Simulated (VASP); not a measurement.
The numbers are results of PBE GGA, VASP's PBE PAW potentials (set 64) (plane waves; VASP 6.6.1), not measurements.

A VASP calculation is set up with these files.

**INCAR**
```
! general
SYSTEM  = Er
PREC    = Accurate
ENCUT   = 400
LREAL   = .FALSE.
LASPH   = .TRUE.

! electronic loop
EDIFF   = 1E-6
NELM    = 100
ALGO    = Normal
LMAXMIX = 6

! smearing
ISMEAR  = 1
SIGMA   = 0.1

! functional
GGA     = PE

! ions
ISIF    = 2

! output
LWAVE   = .FALSE.
LCHARG  = .FALSE.
```

File KPOINTS:
```
Regular mesh
0
gamma
11 11 6
```

File POSCAR:
```
Er
1
    1.8269790000    -2.9919760000     0.0000000000
    1.8269790000     2.9919760000     0.0000000000
    0.0000000000     0.0000000000     5.7253630000
Er
2
Direct
  0.3333330000   0.6666670000   0.2500000000
  0.6931530000   0.3598190000   0.7500000000
```

POTCAR, in this order: Er_3 (PBE.64 set). Program: vasp_std.

Output of the run:

**OSZICAR**
```
       N       E                     dE             d eps       ncg     rms          rms(c)
DAV:   1     0.402414837395E+02    0.40241E+02   -0.78230E+03 10848   0.117E+03
DAV:   2    -0.662908287832E+01   -0.46871E+02   -0.45688E+02 10633   0.489E+02
DAV:   3    -0.885264176374E+01   -0.22236E+01   -0.20835E+01 11324   0.552E+01
DAV:   4    -0.895572385611E+01   -0.10308E+00   -0.94272E-01 11521   0.108E+01
DAV:   5    -0.895930988831E+01   -0.35860E-02   -0.35654E-02 10994   0.202E+00    0.241E+01
DAV:   6    -0.895150746828E+01    0.78024E-02   -0.33033E-02 10709   0.344E+00    0.143E+01
DAV:   7    -0.895949592545E+01   -0.79885E-02   -0.57498E-02 10396   0.448E+00    0.361E-01
DAV:   8    -0.895926244221E+01    0.23348E-03   -0.38686E-03 10456   0.936E-01    0.851E-02
DAV:   9    -0.895927182406E+01   -0.93818E-05   -0.20806E-04 10989   0.191E-01    0.320E-02
DAV:  10    -0.895926545697E+01    0.63671E-05   -0.26933E-05 10775   0.700E-02    0.426E-02
DAV:  11    -0.895926632051E+01   -0.86354E-06   -0.14169E-06  7061   0.191E-02
   1 F= -.89592663E+01 E0= -.89597081E+01  d E =0.132548E-02
```

OUTCAR:
```
------------------------ aborting loop because EDIFF is reached ----------------------------------------
  FORCE on cell =-STRESS in cart. coord.  units (eV):
  Direction    XX          YY          ZZ          XY          YZ          ZX
  --------------------------------------------------------------------------------------
  Total       -0.6001633      0.7473543     -0.8597985     -0.0865093      0.0000000      0.0000000
  in kB      -15.3622678     19.1298879    -22.0081025     -2.2143632      0.0000000      0.0000000
  external PRESSURE =      -6.0801608 kB  Pullay stress =       0.0000000 kB
  volume of cell :       62.59
      direct lattice vectors                 reciprocal lattice vectors
     1.826979000 -2.991976000  0.000000000     0.273675833 -0.167113640  0.000000000
     1.826979000  2.991976000  0.000000000     0.273675833  0.167113640  0.000000000
     0.000000000  0.000000000  5.725363000     0.000000000  0.000000000  0.174661414
 POSITION                                       TOTAL-FORCE (eV/Angst)
 -----------------------------------------------------------------------------------
      1.82698      0.99733      1.43134         0.117458      0.052369      0.000000
      1.92376     -0.99733      4.29402        -0.117458     -0.052369     -0.000000
 -----------------------------------------------------------------------------------
    total drift:                                0.000014     -0.000000      0.000000
  FREE ENERGIE OF THE ION-ELECTRON SYSTEM (eV)
  ---------------------------------------------------
  free  energy   TOTEN  =        -8.9592663205 eV

  energy  without entropy=       -8.9605917993  energy(sigma->0) =       -8.95970815
```
(Selected blocks of OUTCAR.)

**OUTCAR**
```
 val. band max:        2.9068050038   @ k =   0.1818  -0.2727  -0.3333

 cond. band min:       2.9131840584   @ k =   0.1818   0.3636  -0.3333


 Fermi energy:         2.9079891027

 k-point     1 :       0.0000    0.0000    0.0000
  band No.  band energies     occupation
      1     -22.0987      2.00000
      2     -21.6444      2.00000
      3     -21.6160      2.00000
      4     -21.5648      2.00000
      5     -21.5393      2.00000
      6     -21.5315      2.00000
      7      -2.5492      2.00000
      8       0.6026      2.00000
      9       3.6484     -0.00000
     10       4.4814     -0.00000
     11       4.8897     -0.00000
     12       5.2210      0.00000
     13       5.3239      0.00000

 k-point     2 :       0.0909    0.0000    0.0000
  band No.  band energies     occupation
      1     -22.0841      2.00000
      2     -21.6745      2.00000
      3     -21.6265      2.00000
      4     -21.5885      2.00000
      5     -21.5522      2.00000
      6     -21.5382      2.00000
      7      -2.3583      2.00000
      8       0.7988      2.00000
      9       3.4931     -0.00000
     10       4.1876     -0.00000
     11       4.9277      0.00000
     12       5.2850      0.00000
     13       5.5286      0.00000

 k-point     3 :       0.0000    0.0909    0.0000
  band No.  band energies     occupation
      1     -22.0857      2.00000
      2     -21.6629      2.00000
      3     -21.6381      2.00000
      4     -21.5945      2.00000
      5     -21.5459      2.00000
      6     -21.5365      2.00000
      7      -2.3597      2.00000
      8       0.7919      2.00000
      9       3.4704     -0.00000
     10       4.2181     -0.00000
     11       4.9792      0.00000
     12       5.1605      0.00000
     13       5.4867      0.00000

 k-point     4 :       0.1818    0.0000    0.0000
  band No.  band energies     occupation
      1     -22.0424      2.00000
      2     -21.7570      2.00000
      3     -21.6749      2.00000
...
```

The 4f electrons are frozen in the core of the lanthanide potential, so 4f levels, which can set the real gap, and their magnetism are missing.

The compound is Er in the hcp structure. The cell was not relaxed at this level, atoms are displaced from their ideal sites.
